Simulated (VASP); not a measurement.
VASP runs on MnAs (NiAs type) share one base input (PBE GGA, plane waves, VASP's PBE PAW potentials (set 64)) and change the settings named in each case.

### KPOINTS
```
Automatic mesh
0
G
 9 9 5
0 0 0
```

INCAR:
```
SYSTEM = MnAs
PREC = Accurate; ENCUT = 400; LREAL = .FALSE.
LASPH = .TRUE.
EDIFF = 1E-6; NELM = 100; ALGO = Normal
LMAXMIX = 4
ISMEAR = 1; SIGMA = 0.1
GGA = PE
MAGMOM = 2*3.6 2*0.0
ISPIN = 2
ISIF = 2
LWAVE = .FALSE.; LCHARG = .FALSE.; LORBIT = 10
```

### POSCAR
```
MnAs
11.40
  0.1631578947  -0.2825977193   0.0000000000
  0.1631578947   0.2825977193   0.0000000000
  0.0000000000   0.0000000000   0.5000000000
Mn As
2 2
direct
  0.0000000000   0.0000000000   0.5000000000
  0.0000000000   0.0000000000   0.0000000000
  0.3333330000   0.6666670000   0.2500000000
  0.6666670000   0.3333330000   0.7500000000
```

POTCAR, in this order: Mn_pv As (PBE.64 set). Program: vasp_std.

| change | E(σ→0) (eV/atom) | pressure (GPa) | moment (μB) | −TS (eV) |
|---|---|---|---|---|
| base run | -7.0520 | -4.58 | 6.27 | 0.0006 |
| LDAU = .TRUE., LDAUJ = 0 0, LDAUL = 2 -1, LDAUTYPE = 2, LDAUU = 1.0 0 | -6.7175 | ? | ? | 0.0021 |
| LDAU = .TRUE., LDAUJ = 0 0, LDAUL = 2 -1, LDAUTYPE = 2, LDAUU = 2.0 0 | -6.4288 | 4.48 | 7.36 | 0.0001 |
| LDAU = .TRUE., LDAUJ = 0 0, LDAUL = 2 -1, LDAUTYPE = 2, LDAUU = 3.0 0 | -6.1798 | ? | ? | 0.0002 |
| LDAU = .TRUE., LDAUJ = 0 0, LDAUL = 2 -1, LDAUTYPE = 2, LDAUU = 4.0 0 | -5.9620 | 11.75 | 7.93 | 0.0001 |
| LDAU = .TRUE., LDAUJ = 0 0, LDAUL = 2 -1, LDAUTYPE = 2, LDAUU = 5.0 0 | -5.7662 | 14.06 | 8.02 | 0.0002 |
| LDAU = .TRUE., LDAUJ = 0 0, LDAUL = 2 -1, LDAUTYPE = 2, LDAUU = 6.0 0 | -5.5876 | 15.92 | 8.04 | 0.0004 |
| LDAU = .TRUE., LDAUJ = 0 0, LDAUL = 2 -1, LDAUTYPE = 2, LDAUU = 8.0 0 | -5.2712 | 19.19 | 8.09 | -0.0005 |
| LDAU = .TRUE., LDAUJ = 0 0, LDAUL = 2 -1, LDAUTYPE = 2, LDAUU = 5.0 0, LMAXMIX = 2 | -5.7662 | 14.06 | 8.02 | 0.0002 |

**Question.** Complete the blanks.

**Answer.** 
- LDAU = .TRUE., LDAUJ = 0 0, LDAUL = 2 -1, LDAUTYPE = 2, LDAUU = 1.0 0, pressure (GPa): 1.13
- LDAU = .TRUE., LDAUJ = 0 0, LDAUL = 2 -1, LDAUTYPE = 2, LDAUU = 1.0 0, moment (μB): 7.05
- LDAU = .TRUE., LDAUJ = 0 0, LDAUL = 2 -1, LDAUTYPE = 2, LDAUU = 3.0 0, pressure (GPa): 9.10
- LDAU = .TRUE., LDAUJ = 0 0, LDAUL = 2 -1, LDAUTYPE = 2, LDAUU = 3.0 0, moment (μB): 7.79

Energies of different potentials or functionals have different zeros. The moments were started parallel, and other spin orders were not tried in this run.

Left out are runs that ran out of time, are held back, or changed the cell or the kind of run, fixed moments of cells without a moment, rows past the twelfth, gaps on odd meshes, pressures of charged cells and columns that move by less than the noise.

The compound is MnAs in the NiAs type structure. The cell was not relaxed at this level.
